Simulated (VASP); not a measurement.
Output of a VASP run:

**OUTCAR**
```
 ion  position               nearest neighbor table
   1  0.000  0.000  0.000-   2 3.17   2 3.17   2 3.17   2 3.17   2 3.17   2 3.17
   2  0.500  0.500  0.500-   1 3.17   1 3.17   1 3.17   1 3.17   1 3.17   1 3.17
  LATTYP: Found a face centered cubic cell.
 ALAT       =     6.3320850696
 Subroutine PRICEL returns:
 Original cell was already a primitive cell.
 Subroutine GETGRP returns: Found 48 space group operations
The static configuration has the point symmetry O_h .
The dynamic configuration has the point symmetry O_h .
 Subroutine INISYM returns: Found 48 space group operations
 Subroutine IBZKPT returns following result:
 Found     47 irreducible k-points:

 Following reciprocal coordinates:
            Coordinates               Weight
  0.000000  0.000000  0.000000      1.000000
  0.100000  0.000000  0.000000      8.000000
  0.200000  0.000000  0.000000      8.000000
  0.300000  0.000000  0.000000      8.000000
  0.400000  0.000000  0.000000      8.000000
  0.500000  0.000000  0.000000      4.000000
  0.100000  0.100000  0.000000      6.000000
  0.200000  0.100000  0.000000     24.000000
  0.300000  0.100000  0.000000     24.000000
  0.400000  0.100000  0.000000     24.000000
  0.500000  0.100000  0.000000     24.000000
 -0.400000  0.100000  0.000000     24.000000
 -0.300000  0.100000  0.000000     24.000000
 -0.200000  0.100000  0.000000     24.000000
 -0.100000  0.100000  0.000000     12.000000
  0.200000  0.200000  0.000000      6.000000
  0.300000  0.200000  0.000000     24.000000
  0.400000  0.200000  0.000000     24.000000
  0.500000  0.200000  0.000000     24.000000
 -0.400000  0.200000  0.000000     24.000000
 -0.300000  0.200000  0.000000     24.000000
 -0.200000  0.200000  0.000000     12.000000
  0.300000  0.300000  0.000000      6.000000
  0.400000  0.300000  0.000000     24.000000
  0.500000  0.300000  0.000000     24.000000
 -0.400000  0.300000  0.000000     24.000000
 -0.300000  0.300000  0.000000     12.000000
  0.400000  0.400000  0.000000      6.000000
  0.500000  0.400000  0.000000     24.000000
 -0.400000  0.400000  0.000000     12.000000
  0.500000  0.500000  0.000000      3.000000
  0.300000  0.200000  0.100000     24.000000
  0.400000  0.200000  0.100000     48.000000
  0.500000  0.200000  0.100000     48.000000
 -0.400000  0.200000  0.100000     24.000000
  0.400000  0.300000  0.100000     24.000000
  0.500000  0.300000  0.100000     48.000000
 -0.400000  0.300000  0.100000     48.000000
 -0.300000  0.300000  0.100000     48.000000
 -0.200000  0.300000  0.100000     24.000000
   k-points           NKPTS =     47   k-points in BZ     NKDIM =     47   number of bands    NBANDS=     11
   number of dos      NEDOS =    301   number of ions     NIONS =      2
   total plane-waves  NPLWV =  32768
   dimension x,y,z NGX =    32 NGY =   32 NGZ =   32
   dimension x,y,z NGXF=    64 NGYF=   64 NGZF=   64
   ions per type =               1   1
   PREC   = accura    normal or accurate (medium, high low for compatibility)
   ISTART =      0    job   : 0-new  1-cont  2-samecut
   ICHARG =      2    charge: 1-file 2-atom 10-const
   ISPIN  =      1    spin polarized calculation?
   LNONCOLLINEAR =      F non collinear calculations
   LSORBIT =      F    spin-orbit coupling
   INIWAV =      1    electr: 0-lowe 1-rand  2-diag
   ENCUT  =  480.0 eV  35.28 Ry    5.94 a.u.   8.00  8.00  8.00*2*pi/ulx,y,z
   NELM   =    100;   NELMIN=  2; NELMDL= -5     # of ELM steps
   EDIFF  = 0.1E-06   stopping-criterion for ELM
   LREAL  =      F    real-space projection
   NLSPLINE    = F    spline interpolate recip. space projectors
   LMAXMIX     =    6 max onsite mixed and CHGCAR
   VOSKOWN=      0    Vosko Wilk Nusair interpolation
   EDIFFG = 0.1E-05   stopping-criterion for IOM
   NSW    =      0    number of steps for IOM
   NBLOCK =      1;   KBLOCK =      1    inner block; outer block
   IBRION =     -1    ionic relax: 0-MD 1-quasi-New 2-CG
...
```

**OSZICAR**
```
       N       E                     dE             d eps       ncg     rms          rms(c)
DAV:   1     0.405536155833E+02    0.40554E+02   -0.61114E+03  1034   0.103E+03
DAV:   2    -0.841959552542E+01   -0.48973E+02   -0.46278E+02  1258   0.204E+02
DAV:   3    -0.110542685424E+02   -0.26347E+01   -0.25598E+01  1357   0.356E+01
DAV:   4    -0.111234747203E+02   -0.69206E-01   -0.67519E-01  1489   0.572E+00
DAV:   5    -0.111256188610E+02   -0.21441E-02   -0.21284E-02  1475   0.714E-01    0.162E+01
DAV:   6    -0.110859722578E+02    0.39647E-01   -0.11740E-01  1447   0.203E+00    0.102E+01
DAV:   7    -0.110923040656E+02   -0.63318E-02   -0.74145E-02  1595   0.189E+00    0.337E-01
DAV:   8    -0.110892423923E+02    0.30617E-02   -0.16771E-02  1300   0.769E-01    0.821E-02
DAV:   9    -0.110892771728E+02   -0.34780E-04   -0.67622E-04  1268   0.216E-01    0.761E-02
DAV:  10    -0.110892789990E+02   -0.18262E-05   -0.12187E-05  1412   0.299E-02    0.164E-02
DAV:  11    -0.110892795131E+02   -0.51412E-06   -0.17317E-06  1280   0.124E-02    0.939E-03
DAV:  12    -0.110892792446E+02    0.26849E-06   -0.12263E-07   926   0.299E-03    0.370E-03
DAV:  13    -0.110892791175E+02    0.12711E-06   -0.92605E-08  1043   0.230E-03    0.957E-04
DAV:  14    -0.110892791447E+02   -0.27226E-07   -0.10437E-08   727   0.977E-04
   1 F= -.11089279E+02 E0= -.11089707E+02  d E =0.128332E-02
```

OUTCAR:
```
------------------------ aborting loop because EDIFF is reached ----------------------------------------
  FORCE on cell =-STRESS in cart. coord.  units (eV):
  Direction    XX          YY          ZZ          XY          YZ          ZX
  --------------------------------------------------------------------------------------
  Total       -2.5583248     -2.5583248     -2.5583248      0.0000000     -0.0000000      0.0000000
  in kB      -64.5782154    -64.5782154    -64.5782154      0.0000000     -0.0000000      0.0000000
  external PRESSURE =     -64.5782154 kB  Pullay stress =       0.0000000 kB
  volume of cell :       63.47
      direct lattice vectors                 reciprocal lattice vectors
     0.000000000  3.166042535  3.166042535    -0.157925863  0.157925863  0.157925863
     3.166042535  0.000000000  3.166042535     0.157925863 -0.157925863  0.157925863
     3.166042535  3.166042535  0.000000000     0.157925863  0.157925863 -0.157925863
  FREE ENERGIE OF THE ION-ELECTRON SYSTEM (eV)
  ---------------------------------------------------
  free  energy   TOTEN  =       -11.0892791447 eV

  energy  without entropy=      -11.0905624610  energy(sigma->0) =      -11.08970692
```
(Selected blocks of OUTCAR.)

### POSCAR
```
TbTe
1
    0.0000000000     3.1660425348     3.1660425348
    3.1660425348     0.0000000000     3.1660425348
    3.1660425348     3.1660425348     0.0000000000
Tb Te
1 1
Direct
  0.0000000000   0.0000000000   0.0000000000
  0.5000000000   0.5000000000   0.5000000000
```

Task: Write an INCAR and KPOINTS that could have produced this output.

Result: One answer among several that fit: the input of the run itself, PBEsol GGA, plane waves, VASP's PBE PAW potentials (set 64).

### INCAR
```
ALGO = Normal
EDIFF = 1E-7
ENCUT = 480
GGA = PS
ISIF = 2
ISMEAR = 1
LASPH = .TRUE.
LCHARG = .FALSE.
LMAXMIX = 6
LREAL = .FALSE.
LWAVE = .FALSE.
NELM = 100
PREC = Accurate
SIGMA = 0.1
SYSTEM = TbTe
```

### KPOINTS
```
Regular mesh
0
G
10 10 10
0 0 0
```

POTCAR, in this order: Tb_3 Te (PBE.64 set). Program: vasp_std.

The 4f electrons are frozen in the core of the lanthanide potential, so 4f levels, which can set the real gap, and their magnetism are missing.

The structure comes from a computed database's TbTe entry (Fm-3m); how it stands against other phases isn't given here. This cell was strained or had an atom moved on purpose. The electron count is odd and the run is not spin-polarised, which forces a metal.
